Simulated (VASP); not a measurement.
# Al27N26F (a cell with a defect) in VASP: single point with HSE06

Aim: the single point of Al27N26F (a cell with a defect) with HSE06.

All numbers are computed with VASP 6.6.1; they aren't measurements. Logs are shortened: lines on timing, memory, paths and dates and some standing lists are left out, and cuts for length are marked.

## 1. The cell of the first run

The cell holds a defect, 54 atoms: a = 9.339 Å, b = 9.339 Å, c = 9.339 Å, α = 60.00°, β = 60.00°, γ = 60.00°.

## 2. Single point, HSE06, collinear spin

File POSCAR:

```
Al27N26F
1.0
    0.0000000000      6.6037493700      6.6037493700
    6.6037493700      0.0000000000      6.6037493700
    6.6037493700      6.6037493700      0.0000000000
Al N F
27 26 1
Direct
   -0.0002474722     -0.0013285265      0.0004646528
    0.0056903833     -0.0034852198      0.3315548752
    0.0002227215     -0.0000602982      0.6667798035
    0.0163105417      0.3267941733     -0.0046539585
   -0.0012207995      0.3344407509      0.3351662006
    0.0014231696      0.3315545522      0.6647012089
   -0.0001329365      0.6660362085      0.0013945001
    0.0019405142      0.6653485361      0.3305745908
   -0.0012582669      0.6662841664      0.6663387464
    0.3266622431      0.0126968613      0.0011435087
    0.3334049410     -0.0034850881      0.3315548984
    0.3357520533     -0.0021955120      0.6649506918
    0.3287143062      0.3267941860     -0.0046538299
    0.3363655830      0.3225017738      0.3201276904
    0.3145871031      0.3164248419      0.7215657058
    0.3362740911      0.6649352412     -0.0025242805
    0.3215562511      0.7010368672      0.3230151866
    0.3358000844      0.6662841378      0.6663387431
    0.6682762324     -0.0013285539      0.0004647444
    0.6681907193     -0.0009779469      0.3317615487
    0.6686576986     -0.0021954952      0.6649506135
    0.6679272534      0.3333541709     -0.0020436417
    0.6881713698      0.3225011871      0.3201269896
    0.6694861419      0.3315544447      0.6647010802
    0.6684797120      0.6649351627     -0.0025241017
    0.6693011776      0.6653482927      0.3305745330
    0.6675615607      0.6655818373      0.6664598254
    0.0767555893      0.0794282233      0.0870544834
    0.0825051081      0.0844492976      0.4177056518
    0.0853199353      0.0814669797      0.7500365750
    0.0787500977      0.4201552667      0.0895096270
    0.0898608096      0.4147926383      0.4143917495
    0.0764951895      0.4204286678      0.7463710951
    0.0856716888      0.7494655799      0.0814101466
    0.0796901079      0.7488919660      0.4179230584
    0.0847608069      0.7483606616      0.7492825449
    0.4239265757      0.0794281662      0.0870546143
    0.4179119810      0.0781963745      0.4160453382
    0.4222377244      0.0779437842      0.7447455970
    0.4171594418      0.4152708700      0.0758482847
    0.4238700581      0.4204286910      0.7463707016
    0.4185727322      0.7497712903      0.0802480009
    0.4206596711      0.7488915063      0.4179230581
    0.4179738828      0.7496231639      0.7484779866
    0.7510418694      0.0828876953      0.0821934266
    0.7550117472      0.0781959520      0.4160452998
    0.7503414545      0.0814669169      0.7500366447
    0.7588868549      0.4152708783      0.0758477903
    0.7481199831      0.4147925844      0.4143917005
    0.7524888797      0.4154177218      0.7467692540
    0.7506173243      0.7494655108      0.0814102472
    0.7521182976      0.7476204798      0.4153076340
    0.7510896247      0.7496232266      0.7484780086
    0.3810021865      0.4535204879      0.4516340016
```

File INCAR.step1:

```
SYSTEM = Al27N26F
PREC = Accurate ; ENCUT = 520
EDIFF = 1E-5 ; ISMEAR = -1
SIGMA = 0.01 ; LREAL = Auto
LASPH = .TRUE. ; NELM = 150
ALGO = Normal ; ISIF = 2
LWAVE = .TRUE. ; LCHARG = .FALSE.
ISPIN = 2 ; MAGMOM = 0 0 0 0.01 0 0 0 0 0 0.01 0 0 0.01 0 0.03 0 0 0 0 0 0 0 0 0 0 0 0 0.03 0 0 0.03 0 0.03 0 0 0 0.03 0 0.03 0 0.03 0 0 0 0 0 0 0 0 0 0 0 0 0
LORBIT = 11 ; NUPDOWN = 1.0
NBANDS = 146 ; GGA = PE
NELECT = 219.0 ; LUSENCCL = .FALSE.
```

File INCAR.step2:

```
SYSTEM = Al27N26F
PREC = Accurate ; ENCUT = 520
EDIFF = 1E-6 ; ISMEAR = -1
SIGMA = 0.01 ; LREAL = Auto
LASPH = .TRUE. ; NELM = 150
ALGO = Normal ; ISIF = 2
LWAVE = .FALSE. ; LCHARG = .FALSE.
ISPIN = 2 ; MAGMOM = 0 0 0 0.01 0 0 0 0 0 0.01 0 0 0.01 0 0.03 0 0 0 0 0 0 0 0 0 0 0 0 0.03 0 0 0.03 0 0.03 0 0 0 0.03 0 0.03 0 0.03 0 0 0 0 0 0 0 0 0 0 0 0 0
LORBIT = 11 ; NUPDOWN = 1.0
GGA = PE ; LHFCALC = .TRUE.
HFSCREEN = 0.2079 ; PRECFOCK = Fast
NBANDS = 146 ; ISTART = 1
NELECT = 219.0 ; LUSENCCL = .FALSE.
```

File KPOINTS:

```
regular mesh
0
G
  1 1 1
  0 0 0
```

Potentials or basis: VASP PAW PBE potentials, release 64 (Al, N, F).

Started as:

```console
> cat potpaw_PBE.64/Al/POTCAR potpaw_PBE.64/N/POTCAR potpaw_PBE.64/F/POTCAR > POTCAR
> cp INCAR.step1 INCAR
> mpirun -np 1 vasp_gam > vasp.out
> cp INCAR.step2 INCAR
> mpirun -np 1 vasp_gam > vasp.out
```

OUTCAR:

```text
SYSTEM = Al27N26F
   PREC = Accurate
   ENCUT = 520
   EDIFF = 1E-6
   ISMEAR = -1
   LREAL = Auto
   LASPH = .TRUE.
   NELM = 150
   ISIF = 2
   ISPIN = 2
   LORBIT = 11
   NUPDOWN = 1.0
   GGA = PE
   LHFCALC = .TRUE.
   HFSCREEN = 0.2079
   PRECFOCK = Fast
   ISTART = 1
   NELECT = 219.0

 ion  position               nearest neighbor table
   1  1.000  0.999  0.000-  28 1.86  45 1.90  34 1.90  30 1.91  20 3.10  19 3.10   8 3.10   7 3.10
                             3 3.11   2 3.11  22 3.11   4 3.12   6 3.12  10 3.12  16 3.13  12 3.14
   2  0.006  0.997  0.332-  28 1.87  35 1.89  46 1.91  29 1.91  17 2.86  23 3.01  10 3.04  11 3.06
                             9 3.11   1 3.11   4 3.11   8 3.12   3 3.12  21 3.13  20 3.14   5 3.14
   3  0.000  1.000  0.667-  29 1.90  30 1.91  47 1.91  36 1.92  24 3.09   6 3.09   1 3.11  19 3.11
                             5 3.11  12 3.12  21 3.12   2 3.12  11 3.12   7 3.12  18 3.13   9 3.13
   4  0.016  0.327  0.995-  28 1.89  33 1.91  31 1.91  48 1.96  15 2.68  10 2.92  13 2.92  23 3.05
                             2 3.11   1 3.12   7 3.12   9 3.12   5 3.13   6 3.14  25 3.20  22 3.21
   5  0.999  0.334  0.335-  31 1.87  29 1.91  32 1.91  49 1.91  23 3.03  14 3.03   6 3.08  24 3.08
                             8 3.08  26 3.08   7 3.11   3 3.11  13 3.13   4 3.13  11 3.14   2 3.14
   6  0.001  0.332  0.665-  33 1.87  50 1.90  30 1.91  32 1.91   5 3.08   3 3.09  24 3.10  22 3.11
                            27 3.12   8 3.12  12 3.12   9 3.12   1 3.12   4 3.14  15 3.15  14 3.18
   7  1.000  0.666  0.001-  31 1.88  34 1.90  51 1.90  36 1.92  26 3.08   8 3.08  19 3.10   1 3.10
                             5 3.11  16 3.12  25 3.12   3 3.12   4 3.12  13 3.12  18 3.13   9 3.13
   8  0.002  0.665  0.331-  35 1.90  34 1.90  52 1.91  32 1.91   7 3.08   5 3.08   1 3.10  26 3.11
                             2 3.12  20 3.12  16 3.12   6 3.12   9 3.13  17 3.13  27 3.13  14 3.17
   9  0.999  0.666  0.666-  33 1.88  53 1.89  35 1.89  36 1.91  25 3.09  21 3.09  27 3.10   2 3.11
                             6 3.12  17 3.12   4 3.12   3 3.13   8 3.13   7 3.13  15 3.14  18 3.15
  10  0.327  0.013  0.001-  28 1.91  37 1.91  39 1.96  42 2.01  15 2.73   4 2.92  13 2.92  17 2.96
                             2 3.04  11 3.04   1 3.12  19 3.12  12 3.17  21 3.17  25 3.22  16 3.22
  11  0.333  0.997  0.332-  37 1.87  43 1.89  38 1.91  29 1.91  17 2.86  14 3.01  10 3.04   2 3.06
                            18 3.11  19 3.11  13 3.11  26 3.12   3 3.12  12 3.13  20 3.14   5 3.14
  12  0.336  0.998  0.665-  39 1.88  44 1.89  38 1.90  30 1.91  18 3.09  27 3.10  16 3.11  20 3.11
                            21 3.11   3 3.12   6 3.12  14 3.13  11 3.13   1 3.14  10 3.17  15 3.17
  13  0.329  0.327  0.995-  37 1.89  41 1.91  31 1.91  40 1.96  15 2.68  10 2.92   4 2.92  14 3.05
                            11 3.11  19 3.12   7 3.12  18 3.12   5 3.13  24 3.14  16 3.20  22 3.21
  14  0.336  0.323  0.320-  40 1.87  38 1.87  32 1.89  54 2.39  11 3.01   5 3.03  13 3.05  22 3.06
                            20 3.06  16 3.11  12 3.13   8 3.17   6 3.18  23 3.29
  15  0.315  0.316  0.722-  41 1.87  33 1.87  39 1.87  54 2.09   4 2.68  13 2.68  10 2.73  18 3.14
                             9 3.14   6 3.15  24 3.15  12 3.17  21 3.17
  16  0.336  0.665  0.997-  44 1.90  40 1.90  42 1.91  34 1.91  18 3.09  27 3.09  22 3.10  25 3.10
                            12 3.11  14 3.11   8 3.12   7 3.12   1 3.13  17 3.15  13 3.20  10 3.22
[... 353 lines left out ...]
      5     -10.1916      1.00000
      6     -10.1243      1.00000
[... 113 lines left out ...]
    120      12.0491      0.00000
    121      12.1247      0.00000
 Fermi energy:         9.1644076229

 spin component 2

 k-point     1 :       0.0000    0.0000    0.0000
  band No.  band energies     occupation
      1     -20.6795      1.00000
      2     -11.4709      1.00000
      3     -10.2241      1.00000
      4     -10.1867      1.00000
      5     -10.1495      1.00000
      6     -10.1025      1.00000
[... 113 lines left out ...]
    120      12.1189      0.00000
    121      12.1879      0.00000
 [bands above 121 left out]

------------------------ aborting loop because EDIFF is reached ----------------------------------------

  FORCE on cell =-STRESS in cart. coord.  units (eV):
  Direction    XX          YY          ZZ          XY          YZ          ZX
  --------------------------------------------------------------------------------------
  -------------------------------------------------------------------------------------
  Total        9.5217547      6.4612832      6.4612832      0.6738199     -1.1803398     -0.6738198
  in kB       26.4865766     17.9732915     17.9732915      1.8743587     -3.2833401     -1.8743582
  external PRESSURE =      20.8110532 kB  Pullay stress =       0.0000000 kB

 VOLUME and BASIS-vectors are now :
 -----------------------------------------------------------------------------
  energy-cutoff  :      520.00
  volume of cell :      575.97
      direct lattice vectors                 reciprocal lattice vectors
     0.000000000  6.603749370  6.603749370    -0.075714563  0.075714563  0.075714563
     6.603749370  0.000000000  6.603749370     0.075714563 -0.075714563  0.075714563
     6.603749370  6.603749370  0.000000000     0.075714563  0.075714563 -0.075714563

 POSITION                                       TOTAL-FORCE (eV/Angst)
 -----------------------------------------------------------------------------------
      6.59804      6.60518     13.19709        -0.227076     -0.226943     -0.223664
      8.77024      2.22708      6.61831         0.875347     -0.622349     -0.942234
     11.00660      4.40472      6.60482        -0.027643      0.214194     -0.214194
      8.73108      6.68073      2.26578         0.580707     -0.726614     -0.208966
      4.42192      8.80904      8.80425         0.101404     -0.081740      0.081740
      6.57902      4.39892      2.19890        -0.015996      0.062411      0.222437
[... 46 lines left out ...]
      9.89309      9.90277      9.91033        -0.023846     -0.117209     -0.180443
      5.97741      5.49852      5.51098         1.125149      0.029660     -0.029660
 -----------------------------------------------------------------------------------
    total drift:                                0.008875      0.006563     -0.006303

  FREE ENERGIE OF THE ION-ELECTRON SYSTEM (eV)
  ---------------------------------------------------
  free  energy   TOTEN  =      -446.2863482137 eV

  energy  without entropy=     -446.2863482137  energy(sigma->0) =     -446.28634821

 total charge

# of ion       s       p       d       tot
------------------------------------------
    1        0.414   0.463   0.000   0.878
    2        0.423   0.468   0.000   0.891
    3        0.410   0.452   0.000   0.862
    4        0.409   0.456   0.000   0.865
    5        0.421   0.460   0.000   0.881
    6        0.411   0.458   0.000   0.869
[... 46 lines left out ...]
   53        1.218   2.667   0.000   3.885
   54        1.783   4.380   0.000   6.163
--------------------------------------------------
tot         44.778  85.653   0.000 130.432

 magnetization (x)

# of ion       s       p       d       tot
------------------------------------------
    1        0.001   0.002   0.000   0.003
    2        0.001   0.002   0.000   0.003
    3       -0.000  -0.000   0.000  -0.000
    4        0.000   0.014   0.000   0.015
    5        0.001   0.002   0.000   0.003
    6        0.002   0.002   0.000   0.004
[... 46 lines left out ...]
   53        0.001   0.000   0.000   0.001
   54        0.000  -0.000   0.000   0.000
--------------------------------------------------
tot          0.090   0.228   0.000   0.319
```

Wall time 4.4 min (1 × NVIDIA H100 80GB with 1 thread of Intel Xeon Platinum 8481C at 2.70GHz (Sapphire Rapids), shared host); peak memory 1.6 GiB.

Results:

```
Free energy                                           : -446.2863 eV
Largest force                                         : 2.388 eV/Å
Net moment                                            : 1.00 μB per cell
Site moments                                          : Al +0.00, -0.00, +0.01, +0.05 (each value once); N +0.03, -0.00, +0.00 (each value once); F +0.00 μB
Valence electrons inside the program's atomic spheres : Al 0.88, 0.89, 0.86, 0.87, 0.84, 0.85 (each value once); N 3.90, 3.87, 3.88, 3.89, 3.86, 3.85 (each value once); F 6.16
```

Forces on the atoms (eV/Å):
```
Al  -0.227 -0.227 -0.224
Al   0.875 -0.622 -0.942
Al  -0.028  0.214 -0.214
Al   0.581 -0.727 -0.209
Al   0.101 -0.082  0.082
Al  -0.016  0.062  0.222
Al  -0.056 -0.136  0.136
Al  -0.178  0.181  0.022
Al   0.016  0.182  0.019
Al  -1.148 -0.352  0.352
Al   0.875  0.942  0.622
Al   0.024 -0.239  0.151
Al   0.581  0.209  0.727
Al   0.276  0.754  0.895
Al  -0.908 -0.872  0.872
Al   0.072  0.033 -0.433
Al  -1.512  1.307 -1.307
Al   0.016 -0.019 -0.182
Al  -0.227  0.224  0.227
Al   0.416 -0.257  0.257
Al   0.024 -0.151  0.239
Al   0.312  0.311 -0.311
Al   0.276 -0.895 -0.754
Al  -0.016 -0.222 -0.062
Al   0.072  0.433 -0.033
Al  -0.178 -0.022 -0.181
Al  -0.206 -0.045  0.045
N   -0.080  0.804  0.402
N   -0.677 -0.036  0.036
N    0.038 -0.097 -0.037
N   -0.350  0.067 -0.067
N    0.035 -0.371 -0.475
N    0.148  0.389 -0.107
N    0.104 -0.037 -0.046
N    0.184 -0.134  0.853
N   -0.010 -0.033  0.033
N   -0.080 -0.402 -0.804
N   -0.406 -0.024 -0.620
N    0.437  0.331 -0.331
N   -0.440 -0.571  0.049
N    0.148  0.107 -0.389
N    0.772 -0.348  0.348
N    0.184 -0.853  0.134
N   -0.024  0.180  0.117
N   -0.225  0.025 -0.025
N   -0.406  0.620  0.024
N    0.038  0.037  0.097
N   -0.440 -0.049  0.571
N    0.035  0.475  0.371
N    0.017 -0.052  0.052
N    0.104  0.046  0.037
N   -0.027  0.028 -0.028
N   -0.024 -0.117 -0.180
F    1.125  0.030 -0.030
```

Caveat: the k points lie up to 0.82 Å⁻¹ apart, too coarse for converged energies, forces and pressures; the cell carries a net charge on a neutralising background, which shifts energy and pressure; the cell is charged against a uniform background, so pressure and absolute levels hang on convention; the PAW data sets were made with another functional, which shifts forces and pressure a little; the total moment is fixed, so each spin has its own Fermi level and the state may be an excited one.
